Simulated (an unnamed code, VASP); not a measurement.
# Si2MoAs4: VASP beside the unnamed code, part 2 of 2

One calculation is typed for both programs; each brings its own data sets. How far apart do they land? Of the first pair: The structure shown is the start of the unnamed-code relaxation below; VASP solves that cell, so the two are compared at the walk's first step.

VASP 6.6.1 and the unnamed code.

So far: The starting structure; the unnamed code: relaxation, PBE; VASP: single point, PBE, start cell, pair 1.

### 4. Comparison

Known differences besides the potentials themselves: the unnamed code cuts the interaction across the vacuum, VASP repeats the sheet with a dipole correction (LDIPOL); the data sets hold 82 valence electrons in the unnamed code (on its PAW soft_1 files) and 42 in VASP; the cutoff is 420 eV in the unnamed code and 400 eV in VASP. Total energies have different zeros and are not compared.

Forces (eV/Å; atoms numbered as in POSCAR):

| atom | unnamed code x, y, z | VASP x, y, z |
| --- | --- | --- |
| Mo1 | 0.000, 0.000, 0.000 | 0.000, 0.000, 0.000 |
| As2 | 0.000, 0.000, -3.753 | 0.000, 0.000, -3.788 |
| As3 | 0.000, 0.000, 3.753 | 0.000, 0.000, 3.788 |
| As4 | 0.000, 0.000, 2.377 | 0.000, 0.000, 2.402 |
| As5 | 0.000, 0.000, -2.377 | 0.000, 0.000, -2.402 |
| Si6 | 0.000, 0.000, -1.414 | 0.000, 0.000, -1.394 |
| Si7 | 0.000, 0.000, 1.414 | 0.000, 0.000, 1.394 |

The forces differ by 14 meV/Å r.m.s., which is 1.0 % of the r.m.s. force of 1.450 eV/Å (both taken over all components). Where the cell holds vacuum, a pressure given here is an average over it and none of the material.

### 5. The unnamed code: relaxation, PBE

This run makes the geometry at which the two programs are then compared.

The structure compared here is the end of the unnamed-code relaxation.

This is the run of step 2 again, met here at its other cell.

### 6. VASP: single point, PBE, relaxed cell, pair 2

The same cell, functional, mesh and smearing now go to VASP, with its own data sets.

Input file INCAR:

```
SYSTEM = Si2MoAs4
PREC = Accurate
ENCUT = 400
EDIFF = 1E-06
NELM = 120
ISMEAR = -1
SIGMA = 0.02
LREAL = .FALSE.
ALGO = Normal
GGA = PE
NBANDS = 28
LASPH = .TRUE.
LORBIT = 11
LWAVE = .FALSE.
LCHARG = .FALSE.
ISIF = 2
LDIPOL = .TRUE.
IDIPOL = 3
DIPOL = 0.5 0.5 0.5
LVHAR = .TRUE.
GGA_COMPAT = .FALSE.
EFERMI = MIDGAP
NELMDL = -8
KPAR = 2
```

Input file POSCAR:

```
Si2MoAs4
1.0
    3.6203591070      0.0000000000      0.0000000000
   -1.8101795535      3.1353229575      0.0000000000
    0.0000000000      0.0000000000     46.1000000000
Mo As Si
1 4 2
Direct
    0.0000000000      0.0000000000      0.5000000000
    0.3333333333      0.6666666667      0.5324030908
    0.3333333333      0.6666666667      0.4675969092
    0.6666666667      0.3333333333      0.6075841130
    0.6666666667      0.3333333333      0.3924158870
    0.3333333333      0.6666666667      0.5834788645
    0.3333333333      0.6666666667      0.4165211355
```

Input file KPOINTS:

```
Automatic mesh
0
Gamma
6 6 1
0 0 0
```

PAW data sets: Mo_sv, As and Si (PBE family, release 64).

Run with:

```
> mpirun -np 2 vasp_std
```

Numbers of over 12 decimals in the logs are rounded to 6 here.

Output:

```text
[... set-up lines as in an earlier step ...]
 entering main loop
       N       E                     dE             d eps       ncg     rms          rms(c)
DAV:   1     0.232005987791E+03    0.23201E+03   -0.15337E+04   504   0.883E+02
DAV:   2    -0.172893128956E+02   -0.24930E+03   -0.24550E+03   540   0.198E+02
DAV:   3    -0.416263370527E+02   -0.24337E+02   -0.24059E+02   484   0.589E+01
DAV:   4    -0.423594529126E+02   -0.73312E+00   -0.72595E+00   596   0.108E+01
[...]
DAV:  25    -0.411339242872E+02   -0.45734E-05   -0.93922E-08   280   0.642E-04    0.974E-05
DAV:  26    -0.411339256030E+02   -0.13158E-05   -0.23355E-08   252   0.349E-04    0.681E-05
DAV:  27    -0.411339264181E+02   -0.81505E-06   -0.13206E-08   256   0.275E-04
   1 F= -.41133926E+02 E0= -.41133926E+02  d E =-.259965E-07
```

OUTCAR, selected parts (step 6):

```text
  Total        0.1187484      0.1187484      0.1579360      0.0000000     -0.0000000      0.0000000
  in kB        0.3635831      0.3635831      0.4835672      0.0000000     -0.0000000      0.0000000
  external PRESSURE =       0.4035778 kB  Pullay stress =       0.0000000 kB

 POSITION                                       TOTAL-FORCE (eV/Angst)
 -----------------------------------------------------------------------------------
      0.00000      0.00000     23.05000         0.000000     -0.000000      0.000000
     -0.00000      2.09022     24.54378        -0.000000      0.000000     -0.001639
     -0.00000      2.09022     21.55622        -0.000000      0.000000      0.001639
      1.81018      1.04511     28.00963         0.000000     -0.000000      0.043546
      1.81018      1.04511     18.09037         0.000000     -0.000000     -0.043546
     -0.00000      2.09022     26.89838         0.000000      0.000000     -0.018603
     -0.00000      2.09022     19.20162        -0.000000     -0.000000      0.018603
 -----------------------------------------------------------------------------------
    total drift:                                0.000000     -0.000000     -0.000000

  FREE ENERGIE OF THE ION-ELECTRON SYSTEM (eV)
  ---------------------------------------------------
  free  energy   TOTEN  =       -41.1339264181 eV

  energy  without entropy=      -41.1339263921  energy(sigma->0) =      -41.13392641

[... 1 part as in an earlier step ...]

[... 2 further parts left out ...]
[key lines of the parts left out:]
E-fermi :  -1.6278
```

### 7. Side by side

What differs besides the data sets and the points named for the pairs above, as far as they apply: the data sets hold 82 valence electrons in the unnamed code (on its PAW soft_1 files) and 42 in VASP. Total energies have different zeros and are not compared.

Both answers:

| quantity | unnamed code | VASP | difference |
| --- | --- | --- | --- |
| gap on the k mesh (eV) | 0.593 | 0.592 | +0.001 |

The largest component of a force difference here is 48 meV/Å. A gap on the mesh is an upper bound, since the band edges may lie between its points. Where the cell holds vacuum, a pressure given here is an average over it and none of the material.

### 8. What the set-up changes

Further runs change the set-up of one program: the unnamed code's method, potentials or start, or VASP's data sets, cutoff or form of LDA. The table gives the unnamed code less VASP for each quantity, since a change that brings one quantity closer may part another.

| run | r.m.s. force difference (meV/Å) | gap on the k mesh (eV) |
| --- | --- | --- |
| as above | 16 | 9.6e-4 |
| VASP with the data sets Mo_sv, As_d and Si and a cutoff of 520 eV | 9.6 | -0.0016 |

### 9. Summary of results

```
r.m.s. force difference (single point, PBE, start cell, pair 1)   : 1.00 % of the r.m.s. force
r.m.s. force difference (single point, PBE, relaxed cell, pair 2) : 16 meV/Å
```

The r.m.s. force difference is 16 meV/Å (single point, PBE, relaxed cell, pair 2), beyond the 12 meV/Å picked in this series as the mark of a large difference. The data sets hold unlike numbers of valence electrons (82 in the unnamed code and 42 in VASP), so part of the differences may come from the potentials. Single point, PBE, relaxed cell, pair 2, VASP with the data sets Mo_sv, As_d and Si and a cutoff of 520 eV: r.m.s. force difference goes from 16 to 9.6 meV/Å; the difference in gap on the k mesh goes from 9.6e-4 to -0.0016 eV. Such differences can come from data sets, numerical settings and the points named under the comparisons, not from the functional's error against experiment.

[Lines on the potential files, build, host, timing and source positions are cut from VASP's logs without a mark.]

[Logs are printed without paths, hosts, clocks, repeated set-up lines and the standing remarks that a program may print on its own settings, such as how far it seeks lower states.]

[Hosts, paths, dates, database ids (printed as entryN), source tags and the programs' standing remarks are cut or masked in the printed files.]

[VASP runs that did not converge can be left out without a line of their own.]
